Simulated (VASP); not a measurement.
All values below come from PBE GGA, VASP's PBE PAW potentials (set 64) (plane waves; VASP).

The input files of a VASP run:

### INCAR
```
SYSTEM = CrCuO2
PREC = Accurate
ENCUT = 500
EDIFF = 1E-6
NELM = 100
ALGO = Normal
LREAL = .FALSE.
LASPH = .TRUE.
ISMEAR = 0
SIGMA = 0.05
GGA = PE
LMAXMIX = 4
ISPIN = 2
MAGMOM = 0.0 2.8 -0.0 -0.0
LORBIT = 10
LWAVE = .TRUE.
LCHARG = .FALSE.
```

File KPOINTS:
```
Automatic mesh
0
Gamma
6 6 6
0 0 0
```

**POSCAR**
```
CrCuO2
1.0
  1.5043897789   0.8685601948   5.7199950171
 -1.5043897789   0.8685601948   5.7199950171
  0.0000000000  -1.7371203897   5.7199950171
Cu Cr O
1 1 2
Cartesian
  0.0000000000  -0.0000000001  17.1599850513
  0.0000000000  -0.0000000001   8.5799925256
  0.0000000000  -0.0000000000   1.8592275550
  0.0000000000  -0.0000000001  15.3007574963
```

POTCAR, in this order: Cu Cr_pv O (PBE.64 set). Program: vasp_std.

Output

File OSZICAR:
```
       N       E                     dE             d eps       ncg     rms          rms(c)
DAV:   1     0.364398067399E+03    0.36440E+03   -0.18478E+04  2880   0.205E+03
DAV:   2     0.957067621109E+01   -0.35483E+03   -0.33974E+03  3030   0.480E+02
DAV:   3    -0.331448571842E+02   -0.42716E+02   -0.41543E+02  3594   0.173E+02
DAV:   4    -0.346771646599E+02   -0.15323E+01   -0.15237E+01  3480   0.334E+01
DAV:   5    -0.347383296022E+02   -0.61165E-01   -0.61157E-01  3722   0.648E+00    0.234E+01
DAV:   6    -0.306056635151E+02    0.41327E+01   -0.54743E+01  4154   0.116E+02    0.145E+01
DAV:   7    -0.288327112428E+02    0.17730E+01   -0.99375E+00  3922   0.986E+01    0.835E+00
DAV:   8    -0.289434691434E+02   -0.11076E+00   -0.15815E+00  3190   0.905E+00    0.490E+00
DAV:   9    -0.289030446075E+02    0.40425E-01   -0.18808E-01  4586   0.105E+01    0.879E-01
DAV:  10    -0.289032409212E+02   -0.19631E-03   -0.41267E-02  3464   0.279E+00    0.313E-01
DAV:  11    -0.289034012081E+02   -0.16029E-03   -0.40737E-03  4642   0.152E+00    0.131E-01
DAV:  12    -0.289034514659E+02   -0.50258E-04   -0.13116E-03  3908   0.588E-01    0.982E-02
DAV:  13    -0.289034816324E+02   -0.30166E-04   -0.40871E-04  4282   0.433E-01    0.486E-02
DAV:  14    -0.289034675405E+02    0.14092E-04   -0.12032E-04  3788   0.222E-01    0.230E-02
DAV:  15    -0.289034678833E+02   -0.34282E-06   -0.13830E-05  3880   0.595E-02    0.540E-03
DAV:  16    -0.289034680369E+02   -0.15360E-06   -0.19300E-06  2214   0.119E-02
   1 F= -.28903468E+02 E0= -.28903468E+02  d E =-.711350E-13  mag=     3.0000
```

OUTCAR:
```
------------------------ aborting loop because EDIFF is reached ----------------------------------------
  FORCE on cell =-STRESS in cart. coord.  units (eV):
  Direction    XX          YY          ZZ          XY          YZ          ZX
  --------------------------------------------------------------------------------------
  Total        0.0889754      0.0889754      0.0592015      0.0000000     -0.0000000      0.0000000
  in kB        3.1788731      3.1788757      2.1151248      0.0000000     -0.0000000      0.0000000
  external PRESSURE =       2.8242912 kB  Pullay stress =       0.0000000 kB
  volume of cell :       44.84
      direct lattice vectors                 reciprocal lattice vectors
     1.504389779  0.868560195  5.719995017     0.332360673  0.191888447  0.058275109
    -1.504389779  0.868560195  5.719995017    -0.332360673  0.191888447  0.058275109
     0.000000000 -1.737120390  5.719995017     0.000000000 -0.383776893  0.058275109
  FREE ENERGIE OF THE ION-ELECTRON SYSTEM (eV)
  ---------------------------------------------------
  free  energy   TOTEN  =       -28.9034680369 eV

  energy  without entropy=      -28.9034680369  energy(sigma->0) =      -28.90346804

 total charge

# of ion       s       p       d       tot
------------------------------------------
    1        0.422   0.302   9.216   9.940
    2        0.288   6.329   4.072  10.689
    3        1.555   3.489   0.000   5.044
    4        1.555   3.489   0.000   5.044
--------------------------------------------------
tot          3.819  13.610  13.288  30.718

 magnetization (x)

# of ion       s       p       d       tot
------------------------------------------
    1        0.018   0.008   0.001   0.028
    2        0.030   0.027   2.785   2.842
    3       -0.001  -0.006   0.000  -0.007
    4       -0.001  -0.006   0.000  -0.007
--------------------------------------------------
tot          0.046   0.023   2.787   2.856
```
(Selected blocks of OUTCAR.)

File OUTCAR:
```
 val. band max:        5.7041135561   @ k =  -0.1667   0.5000   0.1667

 cond. band min:       6.8310796499   @ k =   0.5000   0.5000   0.1667


 Fermi energy:         5.9438418910

 spin component 1

 k-point     1 :       0.0000    0.0000    0.0000
  band No.  band energies     occupation
      1     -38.6188      1.00000
      2     -38.5674      1.00000
      3     -38.5674      1.00000
      4     -14.3664      1.00000
      5     -12.8950      1.00000
      6      -2.3033      1.00000
      7       0.0349      1.00000
      8       0.0349      1.00000
      9       1.8175      1.00000
     10       1.9179      1.00000
     11       2.9777      1.00000
     12       2.9777      1.00000
     13       3.6366      1.00000
     14       3.6366      1.00000
     15       3.8817      1.00000
     16       3.8817      1.00000
     17       4.5853      1.00000
     18       4.5853      1.00000
     19       4.9773      1.00000
     20       7.7810      0.00000
     21       8.5916      0.00000
     22       8.5916      0.00000

 k-point     2 :       0.1667   -0.0000   -0.0000
  band No.  band energies     occupation
      1     -38.6120      1.00000
      2     -38.6078      1.00000
      3     -38.5764      1.00000
      4     -14.1150      1.00000
      5     -12.9265      1.00000
      6      -1.9361      1.00000
      7      -0.4493      1.00000
      8       0.2170      1.00000
      9       1.3401      1.00000
     10       2.2092      1.00000
     11       2.3796      1.00000
     12       2.6880      1.00000
     13       3.6013      1.00000
     14       3.7886      1.00000
     15       3.8782      1.00000
     16       3.9205      1.00000
     17       4.8109      1.00000
     18       5.0480      1.00000
     19       5.0839      1.00000
     20       7.9051      0.00000
     21       8.2436      0.00000
     22       8.4498      0.00000

 k-point     3 :       0.3333   -0.0000   -0.0000
...
```

The moments were started parallel, and other spin orders were not tried in this run.

The structure was generated: CrCuO2 was put into the delafossite type (R-3m), which need not be its known phase. It was relaxed first.
